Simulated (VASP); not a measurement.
The cell holds one Bi₂Te₃ (tetradymite) monolayer, with vacuum along c. Ionisation potential and electron affinity count from the cell's own band edges, surface states included.

Consider the following.

```
Bi2Te3
1.0
    4.41780     0.00000     0.00000
   -2.20890     3.82592     0.00000
    0.00000     0.00000    24.29102
Bi Te
2 3
Direct
  0.33333   0.66667   0.41428
  0.00000   0.00000   0.58572
  0.00000   0.00000   0.34276
  0.66667   0.33333   0.50000
  0.33333   0.66667   0.65724
```

These are optB88-vdW, VASP's PBE PAW potentials (set 64) (plane waves; VASP) values without spin–orbit coupling, which would shift the band edges of this heavy-element sheet markedly and narrow its gap. Run with 400 eV cut-off, 12×12×1 Γ-centred mesh, Gaussian smearing of 0.050 eV, potentials Bi_d Te.

Question: Predict its energy to cut it from the bulk, per area, ionisation potential, electron affinity.

Answer: 
The energy to cut it from the bulk, per area is 22.7 meV/Å² and the ionisation potential is 5.69 eV. The electron affinity is 4.69 eV.

The cell is a sheet with vacuum, built from Bi2Te3 (tetradymite).
